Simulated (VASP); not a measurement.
# LaAs (P2_1/m) in VASP: further runs

LaAs is run at these levels: PBE, r2SCAN; tasks: single point.

Everything below comes from runs of VASP 6.6.1. Logs are shortened: lines on timing, memory, paths and dates and some standing lists are left out, and cuts for length are marked.

## 1. The cell of the first run

It takes space group P2_1/m (No. 11, monoclinic). The conventional cell has a = 5.076 Å, b = 6.158 Å, c = 5.207 Å, α = 90.00°, β = 117.51°, γ = 90.00°. Within 4.0 Å of La (site symmetry m) lie 5 As at 3.00 to 3.08 Å. As (site symmetry m) has 5 La at 3.00 to 3.08 Å within 4.0 Å.

## 2. Single point, PBE (shear xy strain -5.7%)

The input, INCAR:

```
SYSTEM = LaAs
  PREC = Accurate
  ENCUT = 520
  EDIFF = 1E-7
  ISMEAR = -1
  SIGMA = 0.02
  LREAL = .FALSE.
  LASPH = .TRUE.
  NELM = 100
  ALGO = Normal
  ISIF = 2
  LWAVE = .FALSE.
  LCHARG = .FALSE.
  GGA = PE
  NBANDS = 24
```

The input, KPOINTS:

```
Automatic mesh
0
G
  6 6 4
  0 0 0
```

The input, POSCAR:

```
LaAs
1.0
    5.2047118520     -0.1493752302      0.0000000000
   -2.7317186700      4.5821002983      0.0000000000
    0.0000000000      0.0000000000      6.1581973931
La As
2 2
Direct
    0.3417106765      0.6674212092     -0.0625000000
    0.6582893235      0.3325787908      0.4375000000
    0.3408840030      0.6671712475      0.4375000000
    0.6591159970      0.3328287525      0.9375000000
```

Potentials or basis: VASP PAW PBE potentials, release 64 (La, As).

On the command line:

```console
cat potpaw_PBE.64/La/POTCAR potpaw_PBE.64/As/POTCAR > POTCAR
mpirun -np 1 vasp_std > vasp.out
```

OUTCAR:

```text
SYSTEM = LaAs
   PREC = Accurate
   ENCUT = 520
   EDIFF = 1E-7
   ISMEAR = -1
   LREAL = .FALSE.
   LASPH = .TRUE.
   NELM = 100
   ISIF = 2
   GGA = PE

 ion  position               nearest neighbor table
   1  0.342  0.667  0.938-   4 3.00   4 3.01   4 3.01   3 3.08   3 3.08
   2  0.658  0.333  0.438-   3 3.00   3 3.01   3 3.01   4 3.08   4 3.08
   3  0.341  0.667  0.438-   2 3.00   2 3.01   2 3.01   1 3.08   1 3.08
   4  0.659  0.333  0.938-   1 3.00   1 3.01   1 3.01   2 3.08   2 3.08

  LATTYP: Found a simple monoclinic cell.
 ALAT       =     5.0758986207
 B/A-ratio  =     1.2132230868
 C/A-ratio  =     1.0257996336
 COS(beta)  =    -0.4619494298

  Lattice vectors:

 A1 = (   2.4729931820,   4.4327250681,   0.0000000000)
 A2 = (   0.0000000000,   0.0000000000,  -6.1581973931)
 A3 = (  -5.2047118520,   0.1493752302,   0.0000000000)

Analysis of symmetry for initial positions (statically):
=====================================================================
 Subroutine PRICEL returns:
 Original cell was already a primitive cell.

 Routine SETGRP: Setting up the symmetry group for a
 simple monoclinic supercell.

 Subroutine GETGRP returns: Found  4 space group operations
 (whereof  1 operations were pure point group operations)
 out of a pool of  4 trial point group operations.

The static configuration has the point symmetry C_1 .
 The point group associated with its full space group is C_2h.

Analysis of symmetry for dynamics (positions and initial velocities):
=====================================================================
 Subroutine PRICEL returns:
 Original cell was already a primitive cell.

 Routine SETGRP: Setting up the symmetry group for a
 simple monoclinic supercell.

 Subroutine GETGRP returns: Found  4 space group operations
 (whereof  1 operations were pure point group operations)
 out of a pool of  4 trial point group operations.

The dynamic configuration has the point symmetry C_1 .
 The point group associated with its full space group is C_2h.

 Subroutine INISYM returns: Found  4 space group operations
 (whereof  1 operations are pure point group operations),
 and found     1 'primitive' translations

----------------------------------------------------------------------------------------

                                     Primitive cell

  volume of cell :     144.3510

  direct lattice vectors                    reciprocal lattice vectors
     5.204711852 -0.149375230  0.000000000     0.195478253  0.116538609  0.000000000
    -2.731718670  4.582100298  0.000000000     0.006372538  0.222039658  0.000000000
     0.000000000  0.000000000  6.158197393     0.000000000  0.000000000  0.162385181

  length of vectors
     5.206854945  5.334597458  6.158197393     0.227580744  0.222131085  0.162385181

  position of ions in fractional coordinates (direct lattice)
     0.341710677  0.667421209  0.937500000
     0.658289324  0.332578791  0.437500000
     0.340884003  0.667171248  0.437500000
     0.659115997  0.332828752  0.937500000

  ion indices of the primitive-cell ions
   primitive index   ion index
                 1           1
                 2           2
                 3           3
                 4           4

----------------------------------------------------------------------------------------

 KPOINTS: Automatic mesh

Automatic generation of k-mesh.
 Grid dimensions read from file:
 generate k-points for:    6    6    4

 Generating k-lattice:

  Cartesian coordinates                     Fractional coordinates (reciprocal lattice)
     0.032579709  0.019423101  0.000000000     0.166666667  0.000000000  0.000000000
     0.001062090  0.037006610  0.000000000     0.000000000  0.166666667  0.000000000
     0.000000000  0.000000000  0.040596295     0.000000000  0.000000000  0.250000000

  Length of vectors
     0.037930124  0.037021847  0.040596295

  Shift w.r.t. Gamma in fractional coordinates (k-lattice)
     0.000000000  0.000000000  0.000000000

 Subroutine IBZKPT returns following result:
 ===========================================

 Found     60 irreducible k-points:

 Following reciprocal coordinates:
            Coordinates               Weight
  0.000000  0.000000  0.000000      1.000000
  0.166667  0.000000  0.000000      2.000000
  0.333333  0.000000  0.000000      2.000000
  0.500000  0.000000  0.000000      1.000000
  0.000000  0.166667  0.000000      2.000000
  0.166667  0.166667  0.000000      2.000000
[... 16 lines left out ...]
  0.333333  0.000000  0.250000      4.000000
  0.500000  0.000000  0.250000      2.000000
 [... further k-points ...]
   k-points           NKPTS =     60   k-points in BZ     NKDIM =     60   number of bands    NBANDS=     24
   number of dos      NEDOS =    301   number of ions     NIONS =      4
   total plane-waves  NPLWV =  76800
   dimension x,y,z NGX =    40 NGY =   40 NGZ =   48
   dimension x,y,z NGXF=    80 NGYF=   80 NGZF=   96
   ions per type =               2   2
   NGX,Y,Z   is equivalent  to a cutoff of  12.77, 12.47, 12.96 a.u.
   NGXF,Y,Z  is equivalent  to a cutoff of  25.54, 24.93, 25.92 a.u.
 SYSTEM =  LaAs
   PREC   = accura    normal or accurate (medium, high low for compatibility)
   ISTART =      0    job   : 0-new  1-cont  2-samecut
   ICHARG =      2    charge: 1-file 2-atom 10-const
   ISPIN  =      1    spin polarized calculation?
   LNONCOLLINEAR =      F non collinear calculations
   LSORBIT =      F    spin-orbit coupling
   LASPH  =      T    aspherical Exc in radial PAW
   ENCUT  =  520.0 eV  38.22 Ry    6.18 a.u.   9.68  9.92 11.45*2*pi/ulx,y,z
   NELM   =    100;   NELMIN=  2; NELMDL= -5     # of ELM steps
   EDIFF  = 0.1E-06   stopping-criterion for ELM
   LREAL  =      F    real-space projection
   EDIFFG = 0.1E-05   stopping-criterion for IOM
   NSW    =      0    number of steps for IOM
   IBRION =     -1    ionic relax: 0-MD 1-quasi-New 2-CG
   NFREE  =      0    steps in history (QN), initial steepest desc. (CG)
   ISIF   =      2    stress and relaxation
   ISYM   =      2    0-nonsym 1-usesym 2-fastsym
   POTIM  = 0.5000    time-step for ionic-motion
   TEBEG  =    0.0;   TEEND  =   0.0 temperature during run
   PSTRESS=    0.0 pullay stress
   NELECT =      32.0000    total number of electrons
   NUPDOWN=      -1.0000    fix difference up-down
   EMIN   =  10.00;   EMAX   =-10.00  energy-range for DOS
   EFERMI =   0.00;   METHOD = LEGACY
   ISMEAR =    -1;   SIGMA  =   0.02  broadening in eV -4-tet -1-fermi 0-gaus
   EFERMI_NEDOS =   21; number of points for ismear=-14 and -15
   IALGO  =     38    algorithm
   IMIX   =      4    mixing-type and parameters
     AMIX     =   0.40;   BMIX     =  1.00
     AMIX_MAG =   1.60;   BMIX_MAG =  1.00
  volume/ion in A,a.u.               =      36.09       243.53
  Fermi-wavevector in a.u.,A,eV,Ry     =   0.990798  1.872336 13.356563  0.981680
  Thomas-Fermi vector in A             =   2.122493
   LORBIT       =      0    0 simple, 1 ext, 2 COOP (PROOUT), +10 PAW based schemes
   GGA     = PE    functional components
   LHFCALC =     F    Hartree Fock is set to
   AEXX    =    0.0000 exact exchange contribution
   IVDW    =     0    specifies the selected vdW correction
   LEPSILON=     F    determine dielectric tensor
   LRPA    =     F    only Hartree local field effects (RPA)
 non-spin polarized calculation
  energy-cutoff  :      520.00
  volume of cell :      144.35
 maximum number of plane-waves:      3916
   NGX = 19   NGY = 19   NGZ = 23

 number of electron      32.0000002 magnetization

 Free energy of the ion-electron system (eV)
  ---------------------------------------------------
  ext. energy  EPLUGINS =         0.00000000
  ---------------------------------------------------
  free energy    TOTEN  =       -24.48909689 eV

  energy without entropy =      -24.48904735  energy(sigma->0) =      -24.48907212

 E-fermi :   4.4193     XC(G=0):  -8.4653

 val. band max:        4.3373517852   @ k =   0.0000   0.0000   0.0000
 cond. band min:       4.5152687786   @ k =   0.3333   0.3333   0.0000
 fundamental gap:      0.1779169934
 Fermi energy:         4.4192949605

 k-point     1 :       0.0000    0.0000    0.0000
  band No.  band energies     occupation
      1     -28.1514      2.00000
      2     -28.1093      2.00000
      3     -12.0290      2.00000
      4     -11.9313      2.00000
      5     -11.9210      2.00000
      6     -11.8020      2.00000
[... 16 lines left out ...]
     23       6.6211      0.00000
     24       6.6480      0.00000

 k-point     2 :       0.1667    0.0000    0.0000
  band No.  band energies     occupation
      1     -28.1481      2.00000
      2     -28.1109      2.00000
      3     -12.0075      2.00000
      4     -11.9527      2.00000
      5     -11.9423      2.00000
      6     -11.8394      2.00000
[... 16 lines left out ...]
     23       6.6417      0.00000
     24       6.6486      0.00000

 k-point     3 :       0.3333    0.0000    0.0000
  band No.  band energies     occupation
      1     -28.1400      2.00000
      2     -28.1157      2.00000
      3     -12.0127      2.00000
      4     -11.9663      2.00000
      5     -11.9528      2.00000
      6     -11.9111      2.00000
[... 16 lines left out ...]
     23       6.6076      0.00000
     24       6.6366      0.00000

 k-point     4 :       0.5000    0.0000    0.0000
  band No.  band energies     occupation
      1     -28.1340      2.00000
      2     -28.1201      2.00000
      3     -12.0429      2.00000
      4     -11.9781      2.00000
      5     -11.9446      2.00000
      6     -11.9093      2.00000
[... 16 lines left out ...]
     23       6.6019      0.00000
     24       6.6175      0.00000

 k-point     5 :       0.0000    0.1667    0.0000
  band No.  band energies     occupation
      1     -28.1482      2.00000
      2     -28.1110      2.00000
      3     -12.0078      2.00000
      4     -11.9550      2.00000
      5     -11.9371      2.00000
      6     -11.8361      2.00000
[... 451 lines left out ...]
 k-point    22 :       0.1667    0.0000    0.2500
  band No.  band energies     occupation
      1     -28.1427      2.00000
      2     -28.1164      2.00000
      3     -12.0340      2.00000
      4     -11.9214      2.00000
      5     -11.9051      2.00000
      6     -11.8774      2.00000
[... 16 lines left out ...]
     23       6.6478      0.00000
     24       6.6580      0.00000

 k-point    23 :       0.3333    0.0000    0.2500
  band No.  band energies     occupation
      1     -28.1364      2.00000
      2     -28.1193      2.00000
      3     -12.0910      2.00000
      4     -12.0046      2.00000
      5     -11.9403      2.00000
      6     -11.8437      2.00000
[... 16 lines left out ...]
     23       6.5812      0.00000
     24       6.6169      0.00000

 k-point    24 :       0.5000    0.0000    0.2500
  band No.  band energies     occupation
      1     -28.1320      2.00000
      2     -28.1221      2.00000
      3     -12.1175      2.00000
      4     -12.0490      2.00000
      5     -11.9500      2.00000
      6     -11.8231      2.00000
[... 16 lines left out ...]
     23       6.5714      0.00000
     24       6.5757      0.00000

 [... further k-points ...]
[... 5 lines left out ...]
  --------------------------------------------------------------------------------------
  -------------------------------------------------------------------------------------
  Total        0.0073105      0.1329934     -0.2048320      0.0961733      0.0000000      0.0000000
  in kB        0.0811403      1.4761170     -2.2734666      1.0674444      0.0000000      0.0000000
  external PRESSURE =      -0.2387364 kB  Pullay stress =       0.0000000 kB

 VOLUME and BASIS-vectors are now :
 -----------------------------------------------------------------------------
  energy-cutoff  :      520.00
  volume of cell :      144.35
      direct lattice vectors                 reciprocal lattice vectors
     5.204711852 -0.149375230  0.000000000     0.195478253  0.116538609  0.000000000
    -2.731718670  4.582100298  0.000000000     0.006372538  0.222039658  0.000000000
     0.000000000  0.000000000  6.158197393     0.000000000  0.000000000  0.162385181

 POSITION                                       TOTAL-FORCE (eV/Angst)
 -----------------------------------------------------------------------------------
     -0.04470      3.00715      5.77331         0.004825     -0.000105      0.000000
      2.51769      1.42558      2.69421        -0.004825      0.000105     -0.000000
     -0.04832      3.00613      2.69421         0.003573     -0.000329     -0.000000
      2.52131      1.42660      5.77331        -0.003573      0.000329      0.000000
 -----------------------------------------------------------------------------------
    total drift:                                0.000000     -0.000000     -0.000000

  FREE ENERGIE OF THE ION-ELECTRON SYSTEM (eV)
  ---------------------------------------------------
  free  energy   TOTEN  =       -24.4890968944 eV

  energy  without entropy=      -24.4890473498  energy(sigma->0) =      -24.48907212
```

Wall time 3 min (1 thread of Intel Xeon Platinum 8488C (Sapphire Rapids), shared host); peak memory 0.4 GiB.

What came out:

- Free energy: -24.4891 eV
- Pressure: 0.0 GPa
- Largest force: 0.005 eV/Å
- Band gap on the k mesh: 0.18 eV, indirect (least direct gap 0.42 eV)

Forces in eV/Å, atoms in the order of the input:
```
La   0.005  0.000  0.000
La  -0.005  0.000  0.000
As   0.004  0.000  0.000
As  -0.004  0.000  0.000
```

Stress tensor (GPa, compression positive):
```
 0.01  0.11  0.00
 0.11  0.15  0.00
 0.00  0.00 -0.23
```

Caveat: the cell differs from its parent crystal (shear xy strain -5.7%); spin-orbit coupling is left out, which moves the levels of the heavy elements. A k mesh can miss the band edges.

## 3. Single point, r2SCAN (shear xy strain -5.7%)

POSCAR is that of step 2.

The input, INCAR.step1:

```
SYSTEM = LaAs
ALGO     = Normal         ! electronic algorithm
EDIFF    = 1E-4           ! SCF threshold, eV
ENCUT    = 520            ! plane-wave cutoff, eV
GGA      = PE             ! functional
ISMEAR   = 0              ! smearing method
LASPH    = .TRUE.         ! aspherical terms in the spheres
LCHARG   = .FALSE.        ! write CHGCAR
LREAL    = .FALSE.        ! projectors in reciprocal space
LWAVE    = .TRUE.         ! write WAVECAR
NBANDS   = 24             ! bands
NELM     = 100            ! most SCF steps
PREC     = Accurate       ! precision mode
SIGMA    = 0.01           ! smearing width, eV
```

The input, INCAR.step2:

```
SYSTEM = LaAs
ALGO     = Normal         ! electronic algorithm
EDIFF    = 1E-6           ! SCF threshold, eV
ENCUT    = 520            ! plane-wave cutoff, eV
ISIF     = 2              ! what is computed and relaxed
ISMEAR   = 0              ! smearing method
ISTART   = 1            
LASPH    = .TRUE.         ! aspherical terms in the spheres
LCHARG   = .FALSE.        ! write CHGCAR
LMIXTAU  = .TRUE.       
LREAL    = .FALSE.        ! projectors in reciprocal space
LWAVE    = .FALSE.        ! write WAVECAR
METAGGA  = R2SCAN         ! meta-GGA
NBANDS   = 24             ! bands
NELM     = 100            ! most SCF steps
PREC     = Accurate       ! precision mode
SIGMA    = 0.01           ! smearing width, eV
```

The input, KPOINTS:

```
k-points
0
G
  6 6 4
  0 0 0
```

Potentials or basis: VASP PAW PBE potentials, release 64 (La, As).

On the command line:

```console
cat potpaw_PBE.64/La/POTCAR potpaw_PBE.64/As/POTCAR > POTCAR
cp INCAR.step1 INCAR
mpirun -np 1 vasp_std > vasp.out
cp INCAR.step2 INCAR
mpirun -np 1 vasp_std > vasp.out
```

It took 12 min on 1 thread of Intel Xeon Platinum 8488C (Sapphire Rapids), shared host; peak memory 0.44 GiB.

It converged, with:

| Property | Result |
| --- | --- |
| Free energy | -95.3205 eV |
| Pressure | -0.2 GPa |
| Band gap on the k mesh | 0.42 eV, indirect (least direct gap 0.70 eV) |

Stress tensor (GPa, compression positive):
```
-0.27  0.12  0.00
 0.12 -0.11  0.00
 0.00  0.00 -0.19
```

Levels at points of the mesh, in eV from the valence-band top:
```csv
k point,band 13,band 14,band 15,band 16,band 17,band 18,band 19,band 20
"(0.00, 0.00, 0.00)",-1.66,-1.62,-1.06,0.00,1.37,1.58,1.70,2.56
"(0.50, 0.00, 0.00)",-1.03,-0.94,-0.93,-0.57,0.88,1.64,1.78,2.54
"(0.00, 0.50, 0.00)",-1.03,-0.98,-0.94,-0.63,1.01,1.72,1.73,2.53
"(0.50, 0.50, 0.00)",-1.02,-1.00,-0.95,-0.61,1.14,1.57,1.81,2.50
"(0.00, 0.00, 0.50)",-1.89,-1.89,-1.83,-1.83,2.25,2.25,2.47,2.47
"(0.50, 0.00, 0.50)",-1.52,-1.52,-1.10,-1.10,2.10,2.10,2.42,2.42
"(0.00, 0.50, 0.50)",-1.56,-1.56,-1.11,-1.11,2.05,2.05,2.46,2.46
"(0.50, 0.50, 0.50)",-1.59,-1.59,-1.08,-1.08,1.96,1.96,2.50,2.50
```

Caveat: the cell differs from its parent crystal (shear xy strain -5.7%); the PAW data sets were made with another functional, which shifts forces and pressure a little; spin-orbit coupling is left out, which moves the levels of the heavy elements. A k mesh can miss the band edges.
